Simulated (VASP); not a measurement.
A convergence study with VASP on Tm (hcp): a few settings are varied, all else stays as given below, so the limit is that of these other settings. The cell's lengths are 1 % over those of the tabulated start and one atom is moved, so it is off equilibrium.

```xyz
2
Lattice="1.7877 -3.0964 0.0000 1.7877 3.0964 0.0000 0.0000 0.0000 5.6055" Properties=species:S:1:pos:R:3 pbc="T T T"
Tm     1.7877     1.0321     1.4014
Tm     1.8483    -1.0321     4.2041
```

All values below come from PBE GGA, VASP's PBE PAW potentials (set 64) (plane waves; VASP). The last row used: LREAL = Auto, 600 eV cut-off, 10×10×6 Γ-centred mesh, first-order Methfessel-Paxton smearing of 0.10 eV, potentials Tm_3.

The 4f electrons are frozen in the core of the lanthanide potential, so the 4f levels and their magnetism are missing from this metal.

```tsv
setting	E (eV/atom)	pressure (GPa)	plane waves
ENCUT = 300, LREAL = .FALSE., PREC = Normal	-4.4747	-1.10	748
ENCUT = 400, LREAL = .FALSE., PREC = Normal	-4.4751	-1.08	1142
ENCUT = 500, LREAL = .FALSE., PREC = Normal	-4.4752	-1.08	1616
ENCUT = 600, LREAL = .FALSE., PREC = Normal	-4.4752	-1.08	2098
ENCUT = 500, LREAL = .FALSE., PREC = Accurate	-4.4752	-1.08	1616
ENCUT = 600, LREAL = .FALSE., PREC = Accurate	-4.4752	-1.08	2098
ENCUT = 300, LREAL = Auto, PREC = Normal	…	-1.10	748
ENCUT = 400, LREAL = Auto, PREC = Normal	-4.4752	-1.08	1142
ENCUT = 500, LREAL = Auto, PREC = Normal	-4.4754	-1.07	1616
ENCUT = 600, LREAL = Auto, PREC = Normal	-4.4755	-1.09	2098
ENCUT = 300, LREAL = Auto, PREC = Accurate	-4.4749	-1.10	748
ENCUT = 400, LREAL = Auto, PREC = Accurate	-4.4753	-1.08	1142
ENCUT = 500, LREAL = Auto, PREC = Accurate	-4.4754	-1.08	1616
ENCUT = 600, LREAL = Auto, PREC = Accurate	-4.4755	-1.08	2098
```

Problem. What belongs in the gaps?

Solution. 
- ENCUT = 300, LREAL = Auto, PREC = Normal, E (eV/atom): -4.4750

Left out are rungs that failed or repeat a setting and relaxations that didn't move; long series are thinned to 24 rows.

The compound is Tm in the hcp structure. The cell was not relaxed at this level, it is distorted from the ideal structure.
